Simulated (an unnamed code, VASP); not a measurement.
## LaSeI: VASP beside the unnamed code

INCAR

```
PREC = Accurate
ENCUT = 520
EDIFF = 1E-7
ISMEAR = 0
SIGMA = 0.02
LREAL = F
LASPH = T
NELM = 80
ALGO = Fast
ISIF = 2
LWAVE = F
LCHARG = F
LDIPOL = T
IDIPOL = 3
DIPOL = 0.5 0.5 0.500
GGA = PE
IVDW = 12
IBRION = 2
NSW = 60
EDIFFG = -0.01
```

File KPOINTS:

```
regular mesh
0
Gamma
  9 9 1
```

POSCAR

```
LaSeI
1.0
    4.6066869950      0.0000000000      0.0000000000
   -2.3033434975      3.9895079649      0.0000000000
    0.0000000000      0.0000000000     32.0000000000
La Se I
1 1 1
Direct
    0.0000000000      0.0000000000      0.5080474119
    0.3333333333      0.6666666667      0.5546602111
    0.3333333333      0.6666666667      0.4372923770
```

Input for the unnamed code:

```yaml
crystal:
  lattice:
    - [4.606686995, 0.0, 0.0]
    - [-2.3033434975, 3.9895079649, 0.0]
    - [0.0, 0.0, 32.0]
  atoms:
    - { symbol: La, position: [0.0, 0.0, 0.5080474119] }
    - { symbol: Se, position: [0.3333333333, 0.6666666667, 0.5546602111] }
    - { symbol: I, position: [0.3333333333, 0.6666666667, 0.437292377] }
  periodic: [true, true, false]
basis:
  ecutwfc: 420
kpoints:
  mp_grid: { grid: [9, 9, 1] }
  band_path:
    path:
      - [0, 0, 0]
      - [0.5, 0, 0]
      - [0.3333333333333, 0.3333333333333, 0]
      - [0, 0, 0]
    npoints: 8
hamiltonian:
  xc: pbe
  dispersion: d3bj
scf:
  occupations: { method: gaussian, width: 0.02 }
output:
  forces: true
  stress: true
  eigenvalues: true
  write_density: true
  write_potential: true
  elf: true
  volumetric_format: npy
relax:
  adjacent_minimum: "off"
  f_tol: 0.01
  max_steps: 40
```

Change from the starting cell: biaxial strain +0.070, atoms relaxed.

Alike in both runs: task relaxation of the atoms; functional PBE; dispersion D3(BJ); k mesh 9 × 9 × 1; occupations gaussian, width 0.02 eV; no spin polarisation.

|  | VASP | unnamed code |
| --- | --- | --- |
| version | VASP 6.6.1 | unnamed code |
| potentials or method | VASP PAW PBE potentials, release 64 (La, Se, I) | scalar-relativistic, plane waves, PAW |
| plane-wave cutoff (eV) | 520 | 420 |
| valence electrons in the cell | 24 | 44 |

```csv
,VASP,unnamed code,unnamed code less VASP
"gap on the k mesh at the Fermi level, each at its own relaxed structure (eV)",2.04,2.04,-0.006
energy change over the relaxation (meV/atom),-19,-19,+0.1
```

The two sets of potentials don't hold the same shells in valence. The unnamed code warned: «stress_scf_threshold_loose».

Caveats: spin-orbit coupling is left out, which moves the levels of the heavy elements.

Time and hardware:

- unnamed code: 78 s of wall time on 2 threads of an AMD EPYC 7R43 (Zen 3), started by `dft run input.yaml --threads 2 --pin off --max-ram 4096MiB --backend cpu --events-out ev --progress --plain --runs-dir out`.

Each time is that of a single run on a shared host, so it is rough. The unnamed code's time covers its whole relaxation, of 4 steps. The unnamed code was a development build. These times show the scale of the cost.
